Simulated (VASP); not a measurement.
# VASP 6.6.1, PBE single-point calculation, CaTlCl3 (strained cubic perovskite)

INCAR

```
PREC = Accurate
LWAVE = .FALSE.
NELM = 120
EDIFF = 1E-7
NSW = 0
NBANDS = 30
ISIF = 2
SIGMA = 0.02
ISMEAR = -1
LREAL = .FALSE.
IBRION = -1
LASPH = .TRUE.
GGA = PE
LCHARG = .FALSE.
ENCUT = 520
```

KPOINTS

```
KPOINTS created by Atomic Simulation Environment
0
Gamma
6 6 6
0 0 0
```

KPOINTS_OPT

```
special points
6
Reciprocal
0.0000000000 0.0000000000 0.0000000000 1
0.0000000000 0.5000000000 0.0000000000 1
0.5000000000 0.5000000000 0.0000000000 1
0.5000000000 0.5000000000 0.5000000000 1
0.0000000000 0.5000000000 0.5000000000 1
0.0000000000 0.0000000000 0.5000000000 1
```

POSCAR

```
Tl Ca Cl
 1.0000000000000000
     5.1750413321000002    0.0000000000000000    0.0000000000000000
     0.0000000000000000    5.1750413321000002    0.0000000000000000
     0.0000000000000000    0.0000000000000000    5.1750413321000002
 Tl  Ca  Cl
   1   1   3
Cartesian
  0.0000000000000000  0.0000000000000000  0.0000000000000000
  2.5875206660500001  2.5875206660500001  2.5875206660500001
  2.5875206660500001  2.5875206660500001  0.0000000000000000
  2.5875206660500001  0.0000000000000000  2.5875206660500001
  0.0000000000000000  2.5875206660500001  2.5875206660500001
```

VASP ran with the recommended PBE PAW datasets (44 valence electrons in the cell).

Command

```
mpirun -np 1 vasp_std
```

OSZICAR

```
N       E                     dE             d eps       ncg     rms          rms(c)
DAV:   1     0.347473989028E+03    0.34747E+03   -0.21354E+04  1200   0.133E+03
DAV:   2     0.566458796994E+01   -0.34181E+03   -0.33280E+03  1524   0.321E+02
DAV:   3    -0.186997628255E+02   -0.24364E+02   -0.24225E+02  1670   0.792E+01
DAV:   4    -0.197110816228E+02   -0.10113E+01   -0.10095E+01  2014   0.125E+01
DAV:   5    -0.197315830658E+02   -0.20501E-01   -0.20500E-01  1646   0.138E+00    0.533E+00
DAV:   6    -0.188322601703E+02    0.89932E+00   -0.12787E+00  1386   0.476E+00    0.365E+00
DAV:   7    -0.185888463864E+02    0.24341E+00   -0.78929E-01  1446   0.386E+00    0.193E+00
DAV:   8    -0.185753529328E+02    0.13493E-01   -0.14441E-01  1440   0.187E+00    0.334E-01
DAV:   9    -0.185763493764E+02   -0.99644E-03   -0.12954E-02  1488   0.543E-01    0.172E-01
DAV:  10    -0.185772107192E+02   -0.86134E-03   -0.20427E-03  1462   0.282E-01    0.110E-01
DAV:  11    -0.185772362644E+02   -0.25545E-04   -0.33569E-04  1514   0.761E-02    0.252E-02
DAV:  12    -0.185772568398E+02   -0.20575E-04   -0.55597E-05  1372   0.352E-02    0.618E-03
DAV:  13    -0.185772591916E+02   -0.23517E-05   -0.53297E-06  1796   0.104E-02    0.228E-03
DAV:  14    -0.185772597166E+02   -0.52500E-06   -0.58042E-07  1280   0.328E-03    0.147E-03
DAV:  15    -0.185772596377E+02    0.78865E-07   -0.15041E-07  1218   0.195E-03
   1 F= -.18577260E+02 E0= -.18577260E+02  d E =-.125382E-11
       N       E                     dE             ncg
DAV:   1     0.140337709616E+04   -0.51262E+04      360
DAV:   2    -0.540443103078E+03   -0.19438E+04      460
DAV:   3    -0.676935563631E+03   -0.13649E+03      522
DAV:   4    -0.680947019995E+03   -0.40115E+01      524
DAV:   5    -0.681117075330E+03   -0.17006E+00      554
DAV:   6    -0.681120058115E+03   -0.29828E-02      482
DAV:   7    -0.681120165437E+03   -0.10732E-03      548
DAV:   8    -0.681120167222E+03   -0.17855E-05      490
DAV:   9    -0.681120167260E+03   -0.37729E-07      356
```

From OUTCAR

```
k-points           NKPTS =     20   k-points in BZ     NKDIM =     20   number of bands    NBANDS=     30

   NELECT =      44.0000    total number of electrons

   dimension x,y,z NGX =    40 NGY =   40 NGZ =   40
   dimension x,y,z NGXF=    80 NGYF=   80 NGZF=   80

  energy-cutoff  :      520.00
  volume of cell :      138.59
      direct lattice vectors                 reciprocal lattice vectors
     5.175041332  0.000000000  0.000000000     0.193235172  0.000000000  0.000000000
     0.000000000  5.175041332  0.000000000     0.000000000  0.193235172  0.000000000
     0.000000000  0.000000000  5.175041332     0.000000000  0.000000000  0.193235172

 k-points in reciprocal lattice and weights: KPOINTS created by Atomic Simulation Env
   0.00000000  0.00000000  0.00000000       0.005
   0.16666667  0.00000000  0.00000000       0.028
   0.33333333  0.00000000  0.00000000       0.028
   0.50000000  0.00000000  0.00000000       0.014
   0.16666667  0.16666667  0.00000000       0.056
   0.33333333  0.16666667  0.00000000       0.111
   0.50000000  0.16666667  0.00000000       0.056
   0.33333333  0.33333333  0.00000000       0.056
   ...

 E-fermi :   1.1063

 k-point     1 :       0.0000    0.0000    0.0000
  band No.  band energies     occupation
      1     -36.9617      2.00000
      2     -18.0925      2.00000
      3     -18.0925      2.00000
      4     -18.0925      2.00000
      5     -12.5558      2.00000
      6     -12.0755      2.00000
      7     -12.0755      2.00000
      8      -8.5355      2.00000
      9      -8.5355      2.00000
     10      -8.5343      2.00000
     11      -8.5343      2.00000
     12      -8.5343      2.00000
     13      -2.4359      2.00000
     14      -1.2931      2.00000
     15      -1.2931      2.00000
     16      -1.2931      2.00000
     17      -0.0282      2.00000
     18      -0.0282      2.00000
     19      -0.0282      2.00000
     20       0.2754      2.00000
     21       0.2754      2.00000
     22       0.2754      2.00000
     23       6.3872      0.00000
     24       6.3872      0.00000
     25       6.3872      0.00000
     26       6.9245      0.00000
     27       6.9245      0.00000
     28       6.9245      0.00000
     29       8.0923      0.00000
     30       8.0923      0.00000

 k-point     2 :       0.1667    0.0000    0.0000
  band No.  band energies     occupation
      1     -36.9615      2.00000
      2     -18.1122      2.00000
      3     -18.0923      2.00000
      4     -18.0923      2.00000
      5     -12.5086      2.00000
      6     -12.0733      2.00000
      7     -12.0531      2.00000
      8      -8.5383      2.00000
      9      -8.5361      2.00000
     10      -8.5361      2.00000
     11      -8.5342      2.00000
     12      -8.5334      2.00000
     13      -2.6066      2.00000
     14      -1.2304      2.00000
     15      -1.2304      2.00000
     16      -1.1825      2.00000
     17      -0.0986      2.00000
     18      -0.0986      2.00000
     19      -0.0608      2.00000
     20       0.1497      2.00000
     21       0.2373      2.00000
     22       0.2373      2.00000
     23       6.1266      0.00000
     24       6.4101      0.00000
     25       6.4365      0.00000
     26       6.4365      0.00000
     27       7.0105      0.00000
     28       7.0105      0.00000
     29       8.0980      0.00000
     30       8.3500      0.00000

 k-point     3 :       0.3333    0.0000    0.0000
  band No.  band energies     occupation
      1     -36.9613      2.00000
      2     -18.1509      2.00000
      3     -18.0918      2.00000
      4     -18.0918      2.00000
      5     -12.4241      2.00000
      6     -12.0688      2.00000
      7     -11.9962      2.00000
      8      -8.5439      2.00000
      9      -8.5396      2.00000
     10      -8.5396      2.00000
     11      -8.5340      2.00000
     12      -8.5292      2.00000
     13      -2.8413      2.00000
     14      -1.2894      2.00000
     15      -1.0585      2.00000
     16      -1.0585      2.00000
     17      -0.3366      2.00000
     18      -0.3366      2.00000
     19      -0.1239      2.00000
     20       0.2080      2.00000
     21       0.2224      2.00000
     22       0.2224      2.00000
     23       5.1133      0.00000
     24       6.2619      0.00000
     25       6.2619      0.00000
     26       6.4576      0.00000
     27       7.5740      0.00000
     28       7.5740      0.00000
     29       8.1061      0.00000
     30       8.5619      0.00000

 k-point     4 :       0.5000    0.0000    0.0000
  band No.  band energies     occupation
      1     -36.9612      2.00000
      2     -18.1698      2.00000
      3     -18.0916      2.00000
      4     -18.0916      2.00000
      5     -12.3879      2.00000
      6     -12.0666      2.00000
      7     -11.9608      2.00000
      8      -8.5467      2.00000
      9      -8.5414      2.00000
     10      -8.5414      2.00000
     11      -8.5339      2.00000
     12      -8.5272      2.00000
     13      -2.9290      2.00000
     14      -1.4452      2.00000
     15      -0.9012      2.00000
     16      -0.9012      2.00000
     17      -0.5365      2.00000
     18      -0.5365      2.00000
     19      -0.1545      2.00000
     20       0.2290      2.00000
     21       0.2290      2.00000
     22       0.3529      2.00000
     23       4.6907      0.00000
     24       6.1489      0.00000
     25       6.1489      0.00000
     26       6.4822      0.00000
     27       7.9749      0.00000
     28       7.9749      0.00000
     29       8.1094      0.00000
     30       8.6209      0.00000

 k-point     5 :       0.1667    0.1667    0.0000
  band No.  band energies     occupation
      1     -36.9614      2.00000
      2     -18.1122      2.00000
      3     -18.1118      2.00000
      4     -18.0921      2.00000
      5     -12.4598      2.00000
      6     -12.0600      2.00000
      7     -12.0432      2.00000
      8      -8.5400      2.00000
      9      -8.5360      2.00000
     10      -8.5360      2.00000
     11      -8.5345      2.00000
     12      -8.5337      2.00000
     13      -2.7188      2.00000
     14      -1.1913      2.00000
     15      -1.1698      2.00000
     16      -1.1596      2.00000
     17      -0.3046      2.00000
     18      -0.1310      2.00000
     19      -0.0132      2.00000
     20       0.1365      2.00000
     21       0.1664      2.00000
     22       0.1892      2.00000
     23       5.7835      0.00000
     24       6.2910      0.00000
     25       6.4269      0.00000
     26       6.7152      0.00000
     27       6.9786      0.00000
     28       7.0071      0.00000
     29       8.2117      0.00000
     30       8.6352      0.00000

 k-point     6 :       0.3333    0.1667    0.0000
  band No.  band energies     occupation
      1     -36.9612      2.00000
      2     -18.1506      2.00000
      3     -18.1115      2.00000
      4     -18.0916      2.00000
      5     -12.3736      2.00000
      6     -12.0511      2.00000
      7     -11.9925      2.00000
      8      -8.5431      2.00000
      9      -8.5395      2.00000
     10      -8.5362      2.00000
     11      -8.5358      2.00000
     12      -8.5300      2.00000
     13      -2.8954      2.00000
     14      -1.3504      2.00000
     15      -1.0675      2.00000
     16      -1.0038      2.00000
     17      -0.5238      2.00000
     18      -0.3176      2.00000
     19      -0.0634      2.00000
     20       0.1120      2.00000
     21       0.1298      2.00000
     22       0.2314      2.00000
     23       5.2045      0.00000
     24       6.1034      0.00000
     25       6.1352      0.00000
     26       6.7634      0.00000
     27       7.4975      0.00000
     28       7.6372      0.00000
     29       8.2454      0.00000
     30       8.9686      0.00000

 k-point     7 :       0.5000    0.1667    0.0000
  band No.  band energies     occupation
      1     -36.9611      2.00000
      2     -18.1695      2.00000
      3     -18.1113      2.00000
      4     -18.0914      2.00000
      5     -12.3376      2.00000
      6     -12.0484      2.00000
      7     -11.9572      2.00000
      8      -8.5444      2.00000
      9      -8.5413      2.00000
     10      -8.5373      2.00000
     11      -8.5356      2.00000
     12      -8.5280      2.00000
     13      -2.9661      2.00000
     14      -1.5183      2.00000
     15      -0.9557      2.00000
     16      -0.8514      2.00000
     17      -0.6713      2.00000
     18      -0.5046      2.00000
     19       0.0029      2.00000
     20       0.0877      2.00000
     21       0.1138      2.00000
     22       0.2682      2.00000
     23       4.9438      0.00000
     24       5.9959      0.00000
     25       6.0256      0.00000
     26       6.7546      0.00000
     27       7.8966      0.00000
     28       8.0662      0.00000
     29       8.2464      0.00000
     30       9.0298      0.00000

 ...

  Total        3.6513183      3.6513183      3.6513183      0.0000000     -0.0000000      0.0000000
  in kB       42.2103358     42.2103358     42.2103358      0.0000000     -0.0000000      0.0000000
  external PRESSURE =      42.2103358 kB  Pullay stress =       0.0000000 kB

 POSITION                                       TOTAL-FORCE (eV/Angst)
 -----------------------------------------------------------------------------------
      0.00000      0.00000      0.00000         0.000000      0.000000      0.000000
      2.58752      2.58752      2.58752         0.000000      0.000000      0.000000
      2.58752      2.58752      0.00000         0.000000      0.000000      0.000000
      2.58752      0.00000      2.58752         0.000000      0.000000      0.000000
      0.00000      2.58752      2.58752         0.000000      0.000000      0.000000
 -----------------------------------------------------------------------------------
    total drift:                                0.000000      0.000000     -0.000000

  FREE ENERGIE OF THE ION-ELECTRON SYSTEM (eV)
  ---------------------------------------------------
  free  energy   TOTEN  =       -18.5772596377 eV

  energy  without entropy=      -18.5772596377  energy(sigma->0) =      -18.57725964
```

* gap between bands v and c: 4.08 eV
* least direct gap: 4.34 eV
* pressure: 4.2 GPa

Band v is the last that the valence electrons fill when counted band by band, and c is the next.

The run took about 79 s on one core of a shared host (Intel Xeon Platinum 8488C) and held 0.31 GiB at most.
